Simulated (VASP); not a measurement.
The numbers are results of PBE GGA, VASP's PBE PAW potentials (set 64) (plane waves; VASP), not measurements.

VASP ran on this input.

File POSCAR:
```
Mg26Se28
1
    0.0000000000     8.9883025905     8.9883025905
    8.9883025905     0.0000000000     8.9883025905
    8.9883025905     8.9883025905     0.0000000000
Mg Se
26 28
Direct
  0.0000000000   0.0000000000   0.0000000000
  0.0000000000   0.0000000000   0.3333330000
  0.0000000000   0.0000000000   0.6666670000
  0.0000000000   0.3333330000   0.0000000000
  0.0000000000   0.3333330000   0.3333330000
  0.0000000000   0.3333330000   0.6666670000
  0.0000000000   0.6666670000   0.0000000000
  0.0000000000   0.6666670000   0.3333330000
  0.0000000000   0.6666670000   0.6666670000
  0.3333330000   0.0000000000   0.0000000000
  0.3333330000   0.0000000000   0.3333330000
  0.3333330000   0.0000000000   0.6666670000
  0.3333330000   0.3333330000   0.0000000000
  0.3333330000   0.3333330000   0.3333330000
  0.3333330000   0.6666670000   0.0000000000
  0.3333330000   0.6666670000   0.3333330000
  0.3333330000   0.6666670000   0.6666670000
  0.6666670000   0.0000000000   0.0000000000
  0.6666670000   0.0000000000   0.3333330000
  0.6666670000   0.0000000000   0.6666670000
  0.6666670000   0.3333330000   0.0000000000
  0.6666670000   0.3333330000   0.3333330000
  0.6666670000   0.3333330000   0.6666670000
  0.6666670000   0.6666670000   0.0000000000
  0.6666670000   0.6666670000   0.3333330000
  0.6666670000   0.6666670000   0.6666670000
  0.0833330000   0.0833330000   0.0833330000
  0.0833330000   0.0833330000   0.4166670000
  0.0833330000   0.0833330000   0.7500000000
  0.0833330000   0.4166670000   0.0833330000
  0.0833330000   0.4166670000   0.4166670000
  0.0837540000   0.4159210000   0.7531320000
  0.0833330000   0.7500000000   0.0833330000
  0.0833330000   0.7500000000   0.4166670000
  0.0833330000   0.7500000000   0.7500000000
  0.4166670000   0.0833330000   0.0833330000
  0.4166670000   0.0833330000   0.4166670000
  0.4179380000   0.0851390000   0.7516630000
  0.4166670000   0.4166670000   0.0833330000
  0.4157950000   0.4150840000   0.4172210000
  0.3313470000   0.3321720000   0.6644790000
  0.4188890000   0.4166350000   0.7444430000
  0.4166670000   0.7500000000   0.0833330000
  0.4166670000   0.7500000000   0.4166670000
  0.4166670000   0.7500000000   0.7500000000
  0.7500000000   0.0833330000   0.0833330000
  0.7500000000   0.0833330000   0.4166670000
  0.7500000000   0.0833330000   0.7500000000
  0.7500000000   0.4166670000   0.0833330000
  0.7500000000   0.4166670000   0.4166670000
  0.7500000000   0.4166670000   0.7500000000
  0.7500000000   0.7500000000   0.0833330000
  0.7500000000   0.7500000000   0.4166670000
  0.7500000000   0.7500000000   0.7500000000
```

**INCAR**
```
# general
SYSTEM =Mg26Se28
PREC   =Normal
ENCUT  =400   # plane-wave cut-off (eV)
LREAL  =Auto
LASPH  =.True.   # aspherical one-centre terms
ISYM   =0
NELECT =219.0

# electronic loop
EDIFF  =1E-5
NELM   =100   # most electronic steps
NELMIN =4
ALGO   =Fast   # Davidson, then RMM-DIIS
LMAXMIX=4   # l cut-off of mixed one-centre charges

# smearing
ISMEAR =0   # Gaussian
SIGMA  =0.05   # width (eV)

# functional
GGA    =PE   # PBE

# spin
ISPIN  =2   # spin-polarised
NUPDOWN=1

# ions
IBRION =2   # conjugate gradients
NSW    =60   # most ionic steps
ISIF   =2   # forces and stress, cell fixed
EDIFFG =-0.03   # ionic stop

# output
LWAVE  =.False.
LCHARG =.False.
LORBIT =10
```

### KPOINTS
```
Regular mesh
0
Gamma
1 1 1
0 0 0
```

POTCAR, in this order: Mg Se (PBE.64 set). Program: vasp_gam. The INCAR's line for the spin-polarised start is left out here.

Output

**OSZICAR**
```
...
RMM:   4    -0.199842528689E+03    0.26450E-03   -0.67571E-03   554   0.157E-01    0.190E-01
RMM:   5    -0.199842592445E+03   -0.63756E-04   -0.18154E-03   552   0.779E-02    0.597E-02
RMM:   6    -0.199842614644E+03   -0.22199E-04   -0.39152E-04   578   0.341E-02    0.318E-02
RMM:   7    -0.199842611858E+03    0.27863E-05   -0.82601E-05   470   0.160E-02
   7 F= -.19984261E+03 E0= -.19984261E+03  d E =-.105670E+00  mag=     1.0000
       N       E                     dE             d eps       ncg     rms          rms(c)
DAV:   1    -0.199842581252E+03    0.33392E-04   -0.82941E-02   656   0.497E-01    0.130E-01
RMM:   2    -0.199842966446E+03   -0.38519E-03   -0.45640E-03   552   0.119E-01    0.349E-02
RMM:   3    -0.199843000140E+03   -0.33694E-04   -0.47702E-04   552   0.445E-02    0.305E-02
RMM:   4    -0.199842997852E+03    0.22885E-05   -0.86323E-05   471   0.178E-02
   8 F= -.19984300E+03 E0= -.19984300E+03  d E =-.106056E+00  mag=     1.0000
       N       E                     dE             d eps       ncg     rms          rms(c)
DAV:   1    -0.199850636288E+03   -0.76361E-02   -0.83459E-01   556   0.175E+00    0.413E-01
RMM:   2    -0.199854610314E+03   -0.39740E-02   -0.48730E-02   552   0.425E-01    0.921E-02
RMM:   3    -0.199854907292E+03   -0.29698E-03   -0.52132E-03   552   0.160E-01    0.104E-01
RMM:   4    -0.199854869868E+03    0.37424E-04   -0.10598E-03   560   0.631E-02    0.797E-02
RMM:   5    -0.199854836397E+03    0.33471E-04   -0.37598E-04   552   0.347E-02    0.215E-02
RMM:   6    -0.199854842632E+03   -0.62348E-05   -0.97880E-05   480   0.168E-02
   9 F= -.19985484E+03 E0= -.19985484E+03  d E =-.118448E-01  mag=     1.0000
       N       E                     dE             d eps       ncg     rms          rms(c)
DAV:   1    -0.199854666698E+03    0.16970E-03   -0.58784E-01   588   0.147E+00    0.348E-01
RMM:   2    -0.199857503816E+03   -0.28371E-02   -0.34841E-02   552   0.359E-01    0.779E-02
RMM:   3    -0.199857721939E+03   -0.21812E-03   -0.37379E-03   552   0.135E-01    0.870E-02
RMM:   4    -0.199857700480E+03    0.21458E-04   -0.76459E-04   562   0.532E-02    0.685E-02
RMM:   5    -0.199857672879E+03    0.27601E-04   -0.28092E-04   552   0.299E-02    0.178E-02
RMM:   6    -0.199857677587E+03   -0.47074E-05   -0.72504E-05   464   0.146E-02
  10 F= -.19985768E+03 E0= -.19985768E+03  d E =-.146797E-01  mag=     1.0000
       N       E                     dE             d eps       ncg     rms          rms(c)
DAV:   1    -0.199859542857E+03   -0.18700E-02   -0.34303E-01   608   0.100E+00    0.208E-01
RMM:   2    -0.199861037209E+03   -0.14944E-02   -0.18017E-02   552   0.235E-01    0.574E-02
RMM:   3    -0.199861217461E+03   -0.18025E-03   -0.20369E-03   553   0.882E-02    0.564E-02
RMM:   4    -0.199861234422E+03   -0.16961E-04   -0.32837E-04   574   0.337E-02    0.492E-02
RMM:   5    -0.199861221734E+03    0.12688E-04   -0.81546E-05   497   0.173E-02    0.225E-02
RMM:   6    -0.199861226834E+03   -0.51005E-05   -0.44693E-05   433   0.116E-02
  11 F= -.19986123E+03 E0= -.19986123E+03  d E =-.354925E-02  mag=     1.0000
       N       E                     dE             d eps       ncg     rms          rms(c)
DAV:   1    -0.199859594381E+03    0.16274E-02   -0.74402E-01   568   0.148E+00    0.309E-01
RMM:   2    -0.199862830655E+03   -0.32363E-02   -0.39171E-02   552   0.346E-01    0.847E-02
RMM:   3    -0.199863228456E+03   -0.39780E-03   -0.44341E-03   553   0.130E-01    0.825E-02
RMM:   4    -0.199863267350E+03   -0.38894E-04   -0.71588E-04   581   0.498E-02    0.720E-02
RMM:   5    -0.199863241104E+03    0.26246E-04   -0.17339E-04   547   0.254E-02    0.332E-02
RMM:   6    -0.199863252513E+03   -0.11409E-04   -0.99968E-05   508   0.174E-02    0.129E-02
RMM:   7    -0.199863250085E+03    0.24281E-05   -0.96018E-06   339   0.633E-03
  12 F= -.19986325E+03 E0= -.19986325E+03  d E =-.557250E-02  mag=     1.0000
       N       E                     dE             d eps       ncg     rms          rms(c)
DAV:   1    -0.199864070467E+03   -0.81795E-03   -0.35789E-01   556   0.108E+00    0.225E-01
RMM:   2    -0.199865739983E+03   -0.16695E-02   -0.18469E-02   552   0.249E-01    0.606E-02
RMM:   3    -0.199865928257E+03   -0.18827E-03   -0.21178E-03   556   0.924E-02    0.655E-02
RMM:   4    -0.199865937582E+03   -0.93247E-05   -0.33515E-04   572   0.349E-02    0.600E-02
RMM:   5    -0.199865910192E+03    0.27389E-04   -0.10996E-04   501   0.192E-02    0.256E-02
RMM:   6    -0.199865917185E+03   -0.69931E-05   -0.75384E-05   487   0.137E-02
  13 F= -.19986592E+03 E0= -.19986592E+03  d E =-.266710E-02  mag=     1.0000
       N       E                     dE             d eps       ncg     rms          rms(c)
DAV:   1    -0.199863073688E+03    0.28365E-02   -0.83303E-01   552   0.164E+00    0.350E-01
RMM:   2    -0.199866924138E+03   -0.38505E-02   -0.43281E-02   552   0.381E-01    0.924E-02
RMM:   3    -0.199867381838E+03   -0.45770E-03   -0.50560E-03   557   0.142E-01    0.989E-02
RMM:   4    -0.199867407107E+03   -0.25269E-04   -0.78520E-04   572   0.538E-02    0.900E-02
RMM:   5    -0.199867346966E+03    0.60140E-04   -0.26577E-04   546   0.297E-02    0.376E-02
RMM:   6    -0.199867364372E+03   -0.17406E-04   -0.17352E-04   512   0.211E-02    0.197E-02
RMM:   7    -0.199867357146E+03    0.72261E-05   -0.15731E-05   347   0.789E-03
  14 F= -.19986736E+03 E0= -.19986736E+03  d E =-.410706E-02  mag=     1.0000
       N       E                     dE             d eps       ncg     rms          rms(c)
DAV:   1    -0.199867612320E+03   -0.24795E-03   -0.29693E-01   600   0.984E-01    0.204E-01
RMM:   2    -0.199868971585E+03   -0.13593E-02   -0.14507E-02   552   0.226E-01    0.544E-02
RMM:   3    -0.199869115547E+03   -0.14396E-03   -0.16263E-03   553   0.831E-02    0.581E-02
RMM:   4    -0.199869124254E+03   -0.87065E-05   -0.26069E-04   568   0.313E-02    0.546E-02
RMM:   5    -0.199869103329E+03    0.20925E-04   -0.76164E-05   486   0.164E-02    0.249E-02
RMM:   6    -0.199869109154E+03   -0.58254E-05   -0.60378E-05   463   0.125E-02
  15 F= -.19986911E+03 E0= -.19986911E+03  d E =-.175201E-02  mag=     1.0000
       N       E                     dE             d eps       ncg     rms          rms(c)
DAV:   1    -0.199863677760E+03    0.54256E-02   -0.12708E+00   560   0.204E+00    0.424E-01
RMM:   2    -0.199869431995E+03   -0.57542E-02   -0.61926E-02   552   0.469E-01    0.112E-01
RMM:   3    -0.199870065968E+03   -0.63397E-03   -0.70262E-03   553   0.173E-01    0.119E-01
RMM:   4    -0.199870109670E+03   -0.43702E-04   -0.11331E-03   575   0.652E-02    0.112E-01
RMM:   5    -0.199870024047E+03    0.85622E-04   -0.33577E-04   553   0.343E-02    0.503E-02
RMM:   6    -0.199870050839E+03   -0.26792E-04   -0.25377E-04   530   0.260E-02    0.205E-02
RMM:   7    -0.199870041253E+03    0.95859E-05   -0.19847E-05   354   0.950E-03
  16 F= -.19987004E+03 E0= -.19987004E+03  d E =-.268411E-02  mag=     1.0000
       N       E                     dE             d eps       ncg     rms          rms(c)
DAV:   1    -0.199869883273E+03    0.16757E-03   -0.48817E-02   568   0.399E-01    0.829E-02
RMM:   2    -0.199870091269E+03   -0.20800E-03   -0.22454E-03   552   0.895E-02    0.209E-02
RMM:   3    -0.199870114285E+03   -0.23016E-04   -0.25467E-04   543   0.329E-02    0.221E-02
RMM:   4    -0.199870116044E+03   -0.17588E-05   -0.40589E-05   384   0.124E-02
  17 F= -.19987012E+03 E0= -.19987012E+03  d E =-.275890E-02  mag=     1.0000
       N       E                     dE             d eps       ncg     rms          rms(c)
DAV:   1    -0.199870519150E+03   -0.40486E-03   -0.49482E-02   572   0.443E-01    0.106E-01
RMM:   2    -0.199870758079E+03   -0.23893E-03   -0.27915E-03   552   0.108E-01    0.221E-02
RMM:   3    -0.199870774677E+03   -0.16598E-04   -0.28494E-04   552   0.399E-02    0.250E-02
RMM:   4    -0.199870773820E+03    0.85649E-06   -0.51875E-05   453   0.153E-02
  18 F= -.19987077E+03 E0= -.19987077E+03  d E =-.657776E-03  mag=     1.0000
```

**OUTCAR**
```
------------------------ aborting loop because EDIFF is reached ----------------------------------------
  FORCE on cell =-STRESS in cart. coord.  units (eV):
  Direction    XX          YY          ZZ          XY          YZ          ZX
  --------------------------------------------------------------------------------------
  Total        0.5978748      0.6121170      0.5738688      0.3051463      0.3873359      0.3779521
  in kB        0.6595653      0.6752770      0.6330823      0.3366322      0.4273023      0.4169503
  external PRESSURE =       0.6559749 kB  Pullay stress =       0.0000000 kB
  volume of cell :     1452.32
      direct lattice vectors                 reciprocal lattice vectors
     0.000000000  8.988302591  8.988302591    -0.055627856  0.055627856  0.055627856
     8.988302591  0.000000000  8.988302591     0.055627856 -0.055627856  0.055627856
     8.988302591  8.988302591  0.000000000     0.055627856  0.055627856 -0.055627856
 POSITION                                       TOTAL-FORCE (eV/Angst)
 -----------------------------------------------------------------------------------
      8.98742      8.98799     17.95947         0.000936      0.002286      0.003218
      3.00306      3.00340      0.00616         0.004978     -0.000353      0.004595
      5.99430      5.99924      0.01647         0.001712     -0.004388     -0.006599
      3.05975      9.06625     11.94813         0.001860     -0.001336      0.001883
      5.99530      3.00785      3.00153         0.001931     -0.004844     -0.003273
      8.94360     14.92812     11.93320         0.001166     -0.008321     -0.009885
      5.99928      8.99040     14.98303         0.010120      0.000924      0.000891
      8.98743     11.96780     14.98010         0.001851      0.001222      0.007832
     12.05038     14.93854     15.05375         0.002011      0.004777      0.000761
      9.07121      3.05976     11.94931        -0.006152      0.007480     -0.002903
      3.01099      6.00051      3.00137        -0.005882     -0.000464      0.001931
     14.93033      8.94819     11.93484        -0.011907      0.003212     -0.011726
      3.00990      3.01170      5.99717        -0.002853     -0.004173     -0.001288
      5.93579      5.93595      5.94745        -0.003909     -0.002135      0.003301
      6.00577      2.99024      8.98478        -0.007766     -0.001204      0.000487
      9.06618      5.95628      9.05165         0.003096     -0.005513      0.004874
     11.99857      8.98967      9.00207        -0.004091     -0.003870     -0.004576
      8.99022      6.00148     14.98314         0.001901      0.008448      0.001417
     11.96719      8.98925     14.98174         0.003680      0.002345      0.006428
     14.94175     12.05179     15.05690        -0.000215      0.001435     -0.002683
      2.98876      6.00556      8.98598         0.001501     -0.008031     -0.003049
      5.95895      9.06371      9.05005        -0.006162      0.002769      0.003997
      8.98839     11.99843      9.00065        -0.006319     -0.003195     -0.002380
      6.01262      6.01165     11.99883         0.002445      0.001922     -0.000914
      8.98749      8.98842     11.99652         0.006093      0.005020      0.006017
     11.97452     11.97630     11.99331         0.005254      0.001391     -0.002550
      1.49820      1.49646      1.49052         0.002002      0.007075     -0.007392
      4.49594      4.49707      1.50421         0.000708     -0.000159     -0.000561
      7.49955      7.50133      1.50141        -0.004087     -0.001374     -0.003696
      4.50675      1.51725      4.50895         0.005243     -0.003752      0.002415
      7.49830      4.49378      4.50344        -0.000421     -0.001569      0.000165
     10.55242      7.42085      4.42776         0.003470      0.003158      0.001443
      7.49247      1.49789      7.49106         0.003077      0.005519      0.006891
     10.48638      4.48837      7.48937         0.005750     -0.004111      0.003953
     13.49462      7.50097      7.50555         0.004966      0.004577     -0.001954
      1.51936      4.51136      4.50860        -0.003489      0.005351      0.001800
      4.49598      7.50333      4.50567        -0.000475     -0.001207     -0.004374
      7.42250     10.55875      4.42636         0.005593     -0.003367      0.005733
      4.49538      4.49642      7.51986        -0.006810     -0.006046     -0.004491
      7.42245      7.41758      7.55409        -0.005769      0.002817     -0.003251
      8.71308      8.71425      5.71810         0.005217      0.001454      0.000345
     10.52134     10.52157      7.52635        -0.000311      0.000942      0.005723
      7.48600      4.50129     10.49467        -0.006696     -0.001455     -0.002435
     10.50237      7.50414     10.50162        -0.001158      0.000923      0.005144
     13.48421     10.50969     10.48911        -0.003187     -0.005103     -0.005568
      1.49810      7.49366      7.49222         0.001624     -0.000525      0.005048
      4.48976     10.48625      7.49022        -0.002995      0.008372      0.004064
      7.50064     13.50010      7.50880         0.001015      0.002067     -0.004677
      4.50249      7.48459     10.49378        -0.002713     -0.006722     -0.000093
      7.50326     10.50288     10.50176         0.000192     -0.006201      0.001627
     10.50687     13.48423     10.48846        -0.004369     -0.004783     -0.003800
      7.49460      7.49577     13.49023         0.005845      0.004175      0.000015
     10.48563     10.48617     13.48574         0.003047      0.002909      0.003177
     13.49130     13.48955     13.46446        -0.000548      0.001634     -0.001061
 -----------------------------------------------------------------------------------
    total drift:                               -0.032078     -0.015072      0.027438
  FREE ENERGIE OF THE ION-ELECTRON SYSTEM (eV)
  ---------------------------------------------------
  free  energy   TOTEN  =      -199.8707738203 eV

  energy  without entropy=     -199.8707738203  energy(sigma->0) =     -199.87077382

 total charge

# of ion       s       p       d       tot
------------------------------------------
    1        0.160   0.133   0.031   0.325
    2        0.160   0.133   0.031   0.324
    3        0.160   0.133   0.031   0.325
    4        0.162   0.132   0.031   0.325
    5        0.160   0.134   0.031   0.325
    6        0.162   0.135   0.031   0.328
    7        0.160   0.133   0.031   0.324
    8        0.160   0.133   0.031   0.324
    9        0.162   0.132   0.031   0.325
   10        0.162   0.132   0.031   0.325
   11        0.160   0.134   0.031   0.325
   12        0.162   0.135   0.031   0.328
   13        0.161   0.134   0.031   0.327
   14        0.162   0.134   0.031   0.328
   15        0.160   0.133   0.031   0.325
   16        0.162   0.133   0.031   0.325
   17        0.161   0.134   0.031   0.326
   18        0.160   0.133   0.031   0.324
   19        0.160   0.133   0.031   0.325
   20        0.162   0.132   0.031   0.325
   21        0.160   0.133   0.031   0.325
   22        0.162   0.132   0.031   0.325
   23        0.161   0.134   0.031   0.326
   24        0.160   0.134   0.032   0.326
   25        0.160   0.133   0.031   0.324
   26        0.160   0.134   0.031   0.325
   27        1.420   2.520   0.007   3.947
   28        1.420   2.517   0.007   3.945
   29        1.420   2.521   0.007   3.949
   30        1.420   2.521   0.007   3.948
...
```
(Selected blocks of OUTCAR.)

**CONTCAR**
```
Mg26Se28
   1.00000000000000
     0.0000000000000000    8.9883025905000000    8.9883025905000000
     8.9883025905000000    0.0000000000000000    8.9883025905000000
     8.9883025905000000    8.9883025905000000    0.0000000000000000
  Mg              Se
    26    28
Direct
     0.9990789196585166    0.9990150930579305    0.0008863294493998
     0.0003616558297880    0.0003232795510327    0.3337839479890407
     0.0011908699854629    0.0006413046994019    0.6662590594042994
     0.9987774869270133    0.3305203571031816    0.0098945087119888
     0.0007828727346729    0.3331542659563232    0.3338571386190735
     0.9967246363410830    0.3309117957178483    0.6641144738018833
     0.9998636163177728    0.6670844535881421    0.0003696064255281
     0.9991023603167963    0.6675189086104018    0.3323836394065763
     0.9980700243948982    0.6767457113472614    0.6639277285438323
     0.3303102627940525    0.9991192507150832    0.0101051012642206
     0.3332606110418612    0.0006588993045717    0.3343305674871880
     0.3311363119782906    0.9966831582987323    0.6644012706326780
     0.3337099019586353    0.3335098802634324    0.0013587049165755
     0.3308526421066663    0.3308349309540540    0.3295556796931660
     0.3320562440132299    0.6675514756508792    0.0006245655510195
     0.3305273174706684    0.6765207797544590    0.3321433704700972
     0.3333874161979396    0.6681441628317483    0.6667648151863564
     0.6672227482613201    0.9997376997309679    0.0004758426240788
     0.6677454228685169    0.9990584715117001    0.3323598469758324
     0.6768204638818763    0.9983458891571948    0.6640095547691277
     0.6676891471285011    0.3320520573768022    0.0004640297871959
     0.6761460685546972    0.3307241203411868    0.3322430693726171
     0.6681286538627762    0.3332452008272783    0.6667649932085816
     0.6674150024006900    0.6675229939972758    0.0014150800836834
     0.6673923262224447    0.6672886345375106    0.3326209278662327
     0.6672616185518002    0.6670629388187526    0.6651702972614826
     0.0828179020187913    0.0830110214550855    0.0836717885066172
     0.0837383296622034    0.0836134925736685    0.4165860224539685
     0.0836194792267460    0.0834206984696007    0.7509467603563549
     0.0845237062697536    0.4171224397716882    0.0842789140623419
     0.0833817336063961    0.4176519146713379    0.4165773096174601
     0.0721045039993675    0.4205091144522602    0.7535077556597835
     0.0832457638290302    0.7501775468052321    0.0834028805328842
     0.0829609959296595    0.7502736881011698    0.4163963112787256
     0.0841035087508878    0.7509321982040810    0.7504218508847469
     0.4172420767772728    0.0843651188077049    0.0846722515529253
     0.4179326605116107    0.0833486846899806    0.4168552149874577
     0.4206918634485414    0.0717660024627935    0.7540299112756971
     0.4183712666862340    0.4182557143295227    0.0818809724222655
     0.4199471169366633    0.4204888372096690    0.4053014335697465
     0.3181508810801554    0.3180205441149114    0.6513589900112783
     0.4186879064950906    0.4186616936710792    0.7518973293340701
     0.4177629051965384    0.7498290129515728    0.0830311168355983
     0.4173973257363941    0.7509673428911912    0.4174815216250949
     0.4180205587328468    0.7489526673906916    0.7512428834833027
     0.7502963375786093    0.0832558627876604    0.0834165500970059
     0.7502363785716254    0.0830928234976856    0.4164186822388938
     0.7514357386509702    0.0839609476460530    0.7505280403633612
     0.7496342199343650    0.4178589354093944    0.0830688016040478
     0.7510527407461607    0.4173281968911034    0.4174525937370667
     0.7490744015057501    0.4178263487160920    0.7511232709592499
     0.7504970139865277    0.7503676742528191    0.0834498980797812
     0.7502126748885762    0.7501534749488658    0.4164331801424984
     0.7489014074432686    0.7490962891239316    0.7518876148260242
```

The cell is charged, with a uniform compensating background. The supercell is sampled at Γ alone, which is coarse: total energies, pressure and levels can be off, energies of defects by several tenths of an eV. The run has a spin-polarised start.

The cell is a supercell with a defect, built from a database entry that may be metastable or hypothetical: Se_Mg, charge +1.
